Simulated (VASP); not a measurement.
Output of a VASP run:

OSZICAR:
```
       N       E                     dE             d eps       ncg     rms          rms(c)
DAV:   1     0.102710365989E+03    0.10271E+03   -0.89049E+03  1524   0.116E+03
DAV:   2    -0.980261518866E+01   -0.11251E+03   -0.11042E+03  1976   0.210E+02
DAV:   3    -0.139102780008E+02   -0.41077E+01   -0.40645E+01  1808   0.427E+01
DAV:   4    -0.139649372927E+02   -0.54659E-01   -0.54655E-01  2086   0.527E+00
DAV:   5    -0.139655743023E+02   -0.63701E-03   -0.63701E-03  1857   0.461E-01    0.123E+01
DAV:   6    -0.137119618750E+02    0.25361E+00   -0.25842E+00  1535   0.148E+01    0.832E+00
DAV:   7    -0.135959352952E+02    0.11603E+00   -0.61459E-01  1528   0.799E+00    0.369E+00
DAV:   8    -0.135737899443E+02    0.22145E-01   -0.70183E-02  1647   0.220E+00    0.919E-01
DAV:   9    -0.135715751126E+02    0.22148E-02   -0.10258E-02  1668   0.958E-01    0.425E-01
DAV:  10    -0.135717133848E+02   -0.13827E-03   -0.14694E-03  1745   0.276E-01    0.873E-02
DAV:  11    -0.135716858476E+02    0.27537E-04   -0.19441E-04  1836   0.122E-01    0.509E-02
DAV:  12    -0.135716870805E+02   -0.12330E-05   -0.12883E-05  1703   0.260E-02    0.348E-02
DAV:  13    -0.135716869124E+02    0.16814E-06   -0.48637E-06  1668   0.153E-02    0.612E-03
DAV:  14    -0.135716864544E+02    0.45804E-06   -0.19477E-06  1815   0.121E-02    0.131E-03
DAV:  15    -0.135716865461E+02   -0.91762E-07   -0.13489E-07  1212   0.261E-03
   1 F= -.13571687E+02 E0= -.13571637E+02  d E =-.150124E-03
```

**OUTCAR**
```
------------------------ aborting loop because EDIFF is reached ----------------------------------------
  FORCE on cell =-STRESS in cart. coord.  units (eV):
  Direction    XX          YY          ZZ          XY          YZ          ZX
  --------------------------------------------------------------------------------------
  Total        0.0750574      0.0750573     -0.1030657     -0.0000000      0.0000000     -0.0000000
  in kB        1.5465605      1.5465602     -2.1236738     -0.0000000      0.0000000     -0.0000000
  external PRESSURE =       0.3231490 kB  Pullay stress =       0.0000000 kB
  volume of cell :       77.76
      direct lattice vectors                 reciprocal lattice vectors
     2.042044273 -3.536924040  0.000000000     0.244852674 -0.141365773  0.000000000
     2.042044273  3.536924040  0.000000000     0.244852674  0.141365773  0.000000000
     0.000000000  0.000000000  5.382896149     0.000000000  0.000000000  0.185773601
  FREE ENERGIE OF THE ION-ELECTRON SYSTEM (eV)
  ---------------------------------------------------
  free  energy   TOTEN  =       -13.5716865461 eV

  energy  without entropy=      -13.5715364219  energy(sigma->0) =      -13.57163650
```
(Selected blocks of OUTCAR.)

### POSCAR
```
PtTe2
1
    2.0420442728    -3.5369240395     0.0000000000
    2.0420442728     3.5369240395     0.0000000000
    0.0000000000     0.0000000000     5.3828961493
Te Pt
2 1
Direct
  0.3333330000   0.6666670000   0.2532536972
  0.6666670000   0.3333330000   0.7467463028
  1.0000000000   0.0000000000   0.0000000000
```

### Question
Write an INCAR and KPOINTS that could have produced this output.

### Answer
One answer among several that fit: the input of the run itself, PBE GGA, plane waves, VASP's PBE PAW potentials (set 64).

KPOINTS:
```
Automatic mesh
0
Gamma
8 8 6
0 0 0
```

**INCAR**
```
SYSTEM = PtTe2
PREC = Accurate
ENCUT = 480
EDIFF = 1E-7
NELM = 100
ALGO = Normal
LREAL = .FALSE.
LASPH = .TRUE.
ISMEAR = 1
SIGMA = 0.1
GGA = PE
LMAXMIX = 6
LWAVE = .FALSE.
LCHARG = .FALSE.
ISIF = 2
```

POTCAR, in this order: Te Pt (PBE.64 set). Program: vasp_std.

The compound is PtTe2 in the 1T layered structure. It was relaxed first, which changed the volume by +6 %.
